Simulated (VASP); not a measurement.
```
CuZn
1.0
    2.94265     0.00000     0.00000
    0.00000     3.02170     0.00000
    0.00000     0.00000     2.86309
Zn Cu
1 1
Cartesian
  1.47132   1.51085   1.43155
  0.08301   0.00000   0.00000
```

The base run (VASP): PBE GGA, plane waves, VASP's PBE PAW potentials (set 64). Run with 400 eV cut-off, 11×11×11 Γ-centred mesh, first-order Methfessel-Paxton smearing of 0.10 eV, potentials Zn Cu.

One setting is varied; ΔE counts from the most expensive setting. The base run took about 20 core-seconds. Costs are core time on shared hosts, one run each; read them as rough ratios.

Pressures at a finite cut-off, here 400 eV, hold a Pulay part, which wasn't tested here.

```tsv
setting	cost over the base run	electronic steps	ΔE (meV/atom)	pressure (GPa)
KPOINTS 3×3×3 Γ-centred mesh	about 1/9	13	160.3	3.30
KPOINTS 2×2×2 Γ-centred mesh	about 1/8	14	75.6	-1.14
KPOINTS 9×9×9 Γ-centred mesh	within a factor of 2	12	3.8	3.10
KPOINTS 10×10×10 Γ-centred mesh	within a factor of 2	12	-0.2	2.88
base run	reference	12	-0.4	2.75
KPOINTS 12×12×12 Γ-centred mesh	within a factor of 2	12	0.9	2.88
KPOINTS 14×14×14 Γ-centred mesh	?	12	?	?
KPOINTS 17×17×17 Γ-centred mesh	about 3 times	12	0.0	2.85
```

Question: Some entries are withheld; supply them.

Answer: 
- KPOINTS 14×14×14 Γ-centred mesh, cost over the base run: about 2 times
- KPOINTS 14×14×14 Γ-centred mesh, ΔE (meV/atom): -1.3
- KPOINTS 14×14×14 Γ-centred mesh, pressure (GPa): 2.83

Left out are runs that failed, have no time on record or changed the cell.

The compound is CuZn in the CsCl type structure. The cell was not relaxed at this level, it is distorted from the ideal structure.
